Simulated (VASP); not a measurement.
```
CELL_PARAMETERS angstrom
      0.00000     2.89160     2.89160
      2.89160     0.00000     2.89160
      2.89160     2.89160     0.00000
ATOMIC_POSITIONS crystal
  Ga 0.00000 0.00000 0.00000
  Fe 0.50000 0.50000 0.50000
  Fe 0.75000 0.75000 0.75000
  Fe 0.25000 0.25000 0.25000
```

The base run (VASP): PBE GGA, plane waves, VASP's PBE PAW potentials (set 64). Settings: 400 eV cut-off, 8×8×8 Γ-centred mesh, first-order Methfessel-Paxton smearing of 0.10 eV, potentials Ga_d Fe.

The run has a spin-polarised start.

One setting is varied; ΔE counts from the base run. The base run took about 50 core-seconds. Costs are core time on shared hosts, one run each; read them as rough ratios.

Pressures at a finite cut-off, here 400 eV, hold a Pulay part, which wasn't tested here.

```tsv
setting	cost over the base run	electronic steps	bands	ΔE (meV/atom)	pressure (GPa)
ISPIN = 1, the spin start removed	?	?	22	320.6	-14.75
MAGMOM = 0 0 0 0	within a factor of 2	18	22	320.6	-14.76
another spin-polarised start	within a factor of 2	16	29	0.0	-2.86
base run	reference	17	25	0.0	-2.91
```

Complete the blanks.

- ISPIN = 1, the spin start removed, cost over the base run: about 1/3
- ISPIN = 1, the spin start removed, electronic steps: 14

Left out are runs that failed, have no time on record or changed the cell.

The structure comes from a computed database's GaFe3 entry (Fm-3m); how it stands against other phases isn't given here. The cell was not relaxed at this level.
